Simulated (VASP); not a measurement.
A 63-atom supercell of MgO (rock salt) holds O vacancy in charge state -1. It is relaxed twice with PBE, with the total moment held at 1 and at 3 μB. The energies are then computed at these fixed geometries with HSE06 screened hybrid, VASP's PBE PAW potentials (set 64) (plane waves; VASP). Numerical set-up: PREC = Normal, LREAL = Auto, ISYM = 0, NELECT = 251.0, EDIFF = 1E-5, 400 eV cut-off, 1×1×1 Γ-centred mesh, Gaussian smearing of 0.050 eV, potentials Mg O.

The cell is charged, with a uniform compensating background. The supercell is sampled at Γ alone, which is coarse: total energies, pressure and levels can be off, energies of defects by several tenths of an eV.

Q: Which spin state lies lower, and by how much?

A: The state with 1 μB lies lower, by 3.43 eV.

The cell is a supercell with a defect, built from MgO (rock salt). The cell's shape comes from a PBE relaxation. In the 1 μB state the extra electron is spread over the cell in a conduction-band-like level, not bound tightly at the vacancy.
